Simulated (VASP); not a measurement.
# TePb2Se (R-3m) in VASP: further runs, part 3 of 3

VASP 6.6.1.

### Step 4. Band structure, LDA

This run uses another cell than the first one, of 29.73 Å³/atom, 0.924 times its volume.

INCAR reads:

```
SYSTEM = TePb2Se
ALGO = Fast
EDIFF = 1E-7
ENCUT = 300
ISIF = 2
ISMEAR = 0
LASPH = .TRUE.
LCHARG = .FALSE.
LREAL = .FALSE.
LWAVE = .FALSE.
NBANDS = 28
NELM = 80
PREC = Accurate
SIGMA = 0.02
```

KPOINTS reads:

```
k-points
0
G
  5 5 5
  0 0 0
```

POSCAR reads:

```
TePb2Se                                 
1.0
   -0.0000000001     -3.0993072682     -3.0993072681
   -3.0993072682     -0.0000000001     -3.0993072681
    3.0939731640      3.0939731640     -6.1932804416
  Pb              Te              Se            
     2     1     1
Direct
     0.5055145899039430    0.5055145899039430    0.4834562302880296
     0.9944854100960570    0.9944854100960570    0.0165437697119704
     0.7500000000000000    0.7500000000000000    0.7500000000000000
     0.2500000000000000    0.2500000000000000    0.2500000000000000
```

KPOINTS_OPT reads:

```
path GLB1,BZGX,QFP1Z,LP
20
line-mode
reciprocal
 0.0000000000  0.0000000000  0.0000000000  G
 0.0000000000 -0.5000000000  0.0000000000  L

 0.0000000000 -0.5000000000  0.0000000000  L
 0.3749999999 -0.3125000000  0.1875000000  B1

 0.3125000000 -0.3125000000  0.5000000000  B
 0.0000000000  0.0000000000  0.5000000000  Z

 0.0000000000  0.0000000000  0.5000000000  Z
 0.0000000000  0.0000000000  0.0000000000  G

 0.0000000000  0.0000000000  0.0000000000  G
 0.3437500000 -0.3437500000  0.0000000000  X

 0.3437500000 -0.3125000000  0.3437500000  Q
 0.5000000000  0.0000000000  0.5000000000  F

 0.5000000000  0.0000000000  0.5000000000  F
 0.4687500001  0.0000000000  0.6562500000  P1

 0.4687500001  0.0000000000  0.6562500000  P1
 0.0000000000  0.0000000000  0.5000000000  Z

 0.0000000000 -0.5000000000  0.0000000000  L
 0.0000000000 -0.4687500001  0.3437500000  P
```

Potentials or basis: VASP PAW LDA potentials, release 64 (Pb_d, Te, Se).

Command:

```bash
$ cat potpaw_LDA.64/Pb_d/POTCAR potpaw_LDA.64/Te/POTCAR potpaw_LDA.64/Se/POTCAR > POTCAR
$ mpirun -np 1 vasp_std > vasp.out
```

OUTCAR:

```text
SYSTEM = TePb2Se
   EDIFF = 1E-7
   ENCUT = 300
   ISIF = 2
   ISMEAR = 0
   LASPH = .TRUE.
   LREAL = .FALSE.
   NELM = 80
   PREC = Accurate

 ion  position               nearest neighbor table
   1  0.506  0.506  0.483-   4 3.03   4 3.03   4 3.03   3 3.17   3 3.17   3 3.17
   2  0.994  0.994  0.017-   4 3.03   4 3.03   4 3.03   3 3.17   3 3.17   3 3.17
   3  0.750  0.750  0.750-   1 3.17   1 3.17   2 3.17   2 3.17   1 3.17   2 3.17
   4  0.250  0.250  0.250-   2 3.03   2 3.03   1 3.03   1 3.03   1 3.03   2 3.03

  LATTYP: Found a trigonal (rhomboedric) cell.
 ALAT       =     7.5830114368
 COS(alpha) =     0.8329502433

  Lattice vectors:

 A1 = (   3.0939731641,   6.1932804322,  -3.0939731735)
 A2 = (   6.1932804322,   3.0939731641,  -3.0939731735)
 A3 = (   3.0939731640,   3.0939731640,  -6.1932804416)

Analysis of symmetry for initial positions (statically):
=====================================================================
 Subroutine PRICEL returns:
 Original cell was already a primitive cell.

 Routine SETGRP: Setting up the symmetry group for a
 trigonal (rhombohedral) supercell.

 Subroutine GETGRP returns: Found 12 space group operations
 (whereof  6 operations were pure point group operations)
 out of a pool of 12 trial point group operations.

The static configuration has the point symmetry C_3v.
 The point group associated with its full space group is D_3d.

Analysis of symmetry for dynamics (positions and initial velocities):
=====================================================================
 Subroutine PRICEL returns:
 Original cell was already a primitive cell.

 Routine SETGRP: Setting up the symmetry group for a
 trigonal (rhombohedral) supercell.

 Subroutine GETGRP returns: Found 12 space group operations
 (whereof  6 operations were pure point group operations)
 out of a pool of 12 trial point group operations.

The dynamic configuration has the point symmetry C_3v.
 The point group associated with its full space group is D_3d.

 Subroutine INISYM returns: Found 12 space group operations
 (whereof  6 operations are pure point group operations),
 and found     1 'primitive' translations

----------------------------------------------------------------------------------------

                                     Primitive cell

  volume of cell :     118.9304

  direct lattice vectors                    reciprocal lattice vectors
    -0.000000000 -3.099307268 -3.099307268     0.080628435 -0.242024311 -0.080628435
    -3.099307268 -0.000000000 -3.099307268    -0.242024311  0.080628435 -0.080628435
     3.093973164  3.093973164 -6.193280442     0.080767441  0.080767441 -0.080767441

  length of vectors
     4.383082373  4.383082373  7.583011441     0.267540008  0.267540008  0.139893311

  position of ions in fractional coordinates (direct lattice)
     0.505514590  0.505514590  0.483456230
     0.994485410  0.994485410  0.016543770
     0.750000000  0.750000000  0.750000000
     0.250000000  0.250000000  0.250000000

  ion indices of the primitive-cell ions
   primitive index   ion index
                 1           1
                 2           2
                 3           3
[... 24 lines left out ...]
 ===========================================

 Found     19 irreducible k-points:

 Following reciprocal coordinates:
            Coordinates               Weight
  0.000000  0.000000  0.000000      1.000000
  0.200000  0.000000 -0.000000      6.000000
  0.400000  0.000000 -0.000000      6.000000
  0.200000  0.200000 -0.000000      6.000000
  0.400000  0.200000  0.000000     12.000000
 -0.400000  0.200000 -0.000000     12.000000
[... 11 lines left out ...]
  0.000000  0.000000  0.400000      2.000000
 -0.200000 -0.000000  0.400000      6.000000
   k-points           NKPTS =     19   k-points in BZ     NKDIM =     19   number of bands    NBANDS=     28
   number of dos      NEDOS =    301   number of ions     NIONS =      4
   total plane-waves  NPLWV =  37632
   dimension x,y,z NGX =    28 NGY =   28 NGZ =   48
   dimension x,y,z NGXF=    56 NGYF=   56 NGZF=   96
   ions per type =               2   1   1
   NGX,Y,Z   is equivalent  to a cutoff of  10.62, 10.62, 10.52 a.u.
   NGXF,Y,Z  is equivalent  to a cutoff of  21.24, 21.24, 21.05 a.u.
 SYSTEM =  TePb2Se
   PREC   = accura    normal or accurate (medium, high low for compatibility)
   ISTART =      0    job   : 0-new  1-cont  2-samecut
   ICHARG =      2    charge: 1-file 2-atom 10-const
   ISPIN  =      1    spin polarized calculation?
   LNONCOLLINEAR =      F non collinear calculations
   LSORBIT =      F    spin-orbit coupling
   LASPH  =      T    aspherical Exc in radial PAW
   ENCUT  =  300.0 eV  22.05 Ry    4.70 a.u.   6.19  6.19 10.71*2*pi/ulx,y,z
   NELM   =     80;   NELMIN=  2; NELMDL= -5     # of ELM steps
   EDIFF  = 0.1E-06   stopping-criterion for ELM
   LREAL  =      F    real-space projection
   EDIFFG = 0.1E-05   stopping-criterion for IOM
   NSW    =      0    number of steps for IOM
   IBRION =     -1    ionic relax: 0-MD 1-quasi-New 2-CG
   NFREE  =      0    steps in history (QN), initial steepest desc. (CG)
   ISIF   =      2    stress and relaxation
   ISYM   =      2    0-nonsym 1-usesym 2-fastsym
   POTIM  = 0.5000    time-step for ionic-motion
   TEBEG  =    0.0;   TEEND  =   0.0 temperature during run
   PSTRESS=    0.0 pullay stress
   NELECT =      40.0000    total number of electrons
   NUPDOWN=      -1.0000    fix difference up-down
   EMIN   =  10.00;   EMAX   =-10.00  energy-range for DOS
   EFERMI =   0.00;   METHOD = LEGACY
   ISMEAR =     0;   SIGMA  =   0.02  broadening in eV -4-tet -1-fermi 0-gaus
   EFERMI_NEDOS =   21; number of points for ismear=-14 and -15
   IALGO  =     68    algorithm
   IMIX   =      4    mixing-type and parameters
     AMIX     =   0.40;   BMIX     =  1.00
     AMIX_MAG =   1.60;   BMIX_MAG =  1.00
  volume/ion in A,a.u.               =      29.73       200.65
  Fermi-wavevector in a.u.,A,eV,Ry     =   1.138493  2.151441 17.635425  1.296167
  Thomas-Fermi vector in A             =   2.275198
   LORBIT       =      0    0 simple, 1 ext, 2 COOP (PROOUT), +10 PAW based schemes
   GGA     = CA    functional components
   LHFCALC =     F    Hartree Fock is set to
   AEXX    =    0.0000 exact exchange contribution
   IVDW    =     0    specifies the selected vdW correction
   LEPSILON=     F    determine dielectric tensor
   LRPA    =     F    only Hartree local field effects (RPA)
 non-spin polarized calculation
 RMM-DIIS sequential band-by-band and
 Gauss-broadening in eV      SIGMA  =   0.02
  energy-cutoff  :      300.00
  volume of cell :      118.93
 maximum number of plane-waves:      1425
 NGX is ok and might be reduce to    28
   NGX = 13   NGY = 13   NGZ = 21

 number of electron      39.9999995 magnetization

 Free energy of the ion-electron system (eV)
  ---------------------------------------------------
  ext. energy  EPLUGINS =         0.00000000
  ---------------------------------------------------
  free energy    TOTEN  =       -18.20809512 eV

  energy without entropy =      -18.20809512  energy(sigma->0) =      -18.20809512

 E-fermi :   5.9279     XC(G=0):  -9.9190

 val. band max:        5.8132242646   @ k =   0.0000   0.0000   0.0000
 cond. band min:       6.1686731089   @ k =   0.0000   0.0000   0.0000
 fundamental gap:      0.3554488444
 Fermi energy:         5.9278775542

 k-point     1 :       0.0000    0.0000    0.0000
  band No.  band energies     occupation
      1     -11.0201      2.00000
      2     -11.0200      2.00000
      3     -10.9950      2.00000
      4     -10.9950      2.00000
      5     -10.9861      2.00000
      6     -10.9861      2.00000
[... 578 lines left out ...]
     27      10.4622      0.00000
     28      12.4652      0.00000

------------------------ aborting loop because EDIFF is reached ----------------------------------------

  FORCE on cell =-STRESS in cart. coord.  units (eV):
  Direction    XX          YY          ZZ          XY          YZ          ZX
  --------------------------------------------------------------------------------------
  -------------------------------------------------------------------------------------
  Total        0.0545704      0.0545704      0.0545704     -0.0108270      0.0108270      0.0108270
  in kB        0.7351480      0.7351480      0.7351480     -0.1458568      0.1458568      0.1458568
  external PRESSURE =       0.7351480 kB  Pullay stress =       0.0000000 kB

 VOLUME and BASIS-vectors are now :
 -----------------------------------------------------------------------------
  energy-cutoff  :      300.00
  volume of cell :      118.93
      direct lattice vectors                 reciprocal lattice vectors
    -0.000000000 -3.099307268 -3.099307268     0.080628435 -0.242024311 -0.080628435
    -3.099307268 -0.000000000 -3.099307268    -0.242024311  0.080628435 -0.080628435
     3.093973164  3.093973164 -6.193280442     0.080767441  0.080767441 -0.080767441

 POSITION                                       TOTAL-FORCE (eV/Angst)
 -----------------------------------------------------------------------------------
     -0.07094     -0.07094     -6.12767        -0.002294     -0.002294      0.002294
     -3.03103     -3.03103     -6.26689         0.002294      0.002294     -0.002294
     -0.00400     -0.00400     -9.29392        -0.000000      0.000000      0.000000
     -0.00133     -0.00133     -3.09797        -0.000000      0.000000      0.000000
 -----------------------------------------------------------------------------------
    total drift:                               -0.000000     -0.000000     -0.000000

  FREE ENERGIE OF THE ION-ELECTRON SYSTEM (eV)
  ---------------------------------------------------
  free  energy   TOTEN  =       -18.2080951215 eV

  energy  without entropy=      -18.2080951215  energy(sigma->0) =      -18.20809512
```

Wall time 1.7 min (1 thread of Intel Xeon 6975P-C (Granite Rapids), shared host); peak memory 0.19 GiB.

What came out:

| Property | Result |
| --- | --- |
| Free energy | -18.2081 eV |
| Pressure | 0.1 GPa |
| Largest force | 0.004 eV/Å |
| Band gap on the k mesh | 0.36 eV, direct |
| Band gap along the path | 0.28 eV, direct |

Forces in eV/Å, atoms in the order of the input:
```
Pb  -0.002 -0.002  0.002
Pb   0.002  0.002 -0.002
Te   0.000  0.000  0.000
Se   0.000  0.000  0.000
```

Levels at the corners of the path, in eV from the valence-band top:
```csv
point,band 16,band 17,band 18,band 19,band 20,band 21,band 22,band 23,band 24,band 25
Γ,-2.03,-1.79,-1.04,-1.04,0.00,0.36,1.26,1.26,4.35,4.35
L,-3.59,-2.91,-2.28,-2.25,-2.17,2.99,3.01,3.39,3.61,4.03
L,-3.59,-2.91,-2.28,-2.25,-2.17,2.99,3.01,3.39,3.61,4.03
B1,-4.20,-3.05,-2.78,-1.53,-1.50,2.13,2.38,3.31,4.02,4.86
B,-4.20,-3.05,-2.78,-1.53,-1.50,2.13,2.38,3.31,4.02,4.86
Z,-2.01,-1.20,-1.20,-1.12,-0.86,1.98,2.22,2.42,2.42,2.66
Z,-2.01,-1.20,-1.20,-1.12,-0.86,1.98,2.22,2.42,2.42,2.66
Γ,-2.03,-1.79,-1.04,-1.04,0.00,0.36,1.26,1.26,4.35,4.35
Γ,-2.03,-1.79,-1.04,-1.04,0.00,0.36,1.26,1.26,4.35,4.35
X,-3.75,-3.53,-2.45,-2.07,-0.71,1.35,2.88,3.17,4.19,4.72
Q,-3.75,-3.53,-2.45,-2.07,-0.71,1.35,2.88,3.17,4.19,4.72
F,-3.36,-3.29,-1.31,-1.25,0.00,0.28,1.29,1.30,3.21,5.51
F,-3.36,-3.29,-1.31,-1.25,0.00,0.28,1.29,1.30,3.21,5.51
P1,-3.28,-3.18,-2.06,-1.47,-0.67,0.90,1.62,2.31,3.34,5.32
P1,-3.28,-3.18,-2.06,-1.47,-0.67,0.90,1.62,2.31,3.34,5.32
Z,-2.01,-1.20,-1.20,-1.12,-0.86,1.98,2.22,2.42,2.42,2.66
L,-3.59,-2.91,-2.28,-2.25,-2.17,2.99,3.01,3.39,3.61,4.03
P,-3.28,-3.18,-2.06,-1.47,-0.67,0.90,1.62,2.31,3.34,5.32
```

Caveat: spin-orbit coupling is left out, which as a rule narrows the gap of such compounds by several tenths of an eV.

### Step 5. Overview

```csv
level,potentials or basis,cell,k mesh,cutoff (eV),further INCAR settings,mesh quality,gap on the mesh (eV),pressure (GPa)
PBEsol,"VASP PAW PBE potentials, release 64 (Pb_d, Te, Se)","R-3m, 32.18 Å³/atom",9 × 9 × 9,520,ALGO = Normal; EDIFF = 1e-06,not flagged,0.52,-1.6
PBEsol,"VASP PAW PBE potentials, release 64 (Pb_d, Te, Se)","R-3m, 30.75 Å³/atom",3 × 3 × 3,520,ALGO = Normal; EDIFF = 1e-06,coarse,0.48,0.0
LDA,"VASP PAW LDA potentials, release 64 (Pb_d, Te, Se)","R-3m, 29.73 Å³/atom",5 × 5 × 5,300,ALGO = Fast; EDIFF = 1e-07; NBANDS = 28,not flagged,0.36,0.1
```

Alike in all rows: task band structure; no spin polarisation; smearing gaussian 0.02 eV.

Caveats: some runs use coarse meshes; spin-orbit coupling is left out, which as a rule narrows the gap of such compounds by several tenths of an eV; the PAW data sets were made with another functional, which shifts forces and pressure a little (some runs); the mesh misses the band edges, which the band path finds closer together (some runs).

Absolute energies hang on the potentials; compare differences alone.
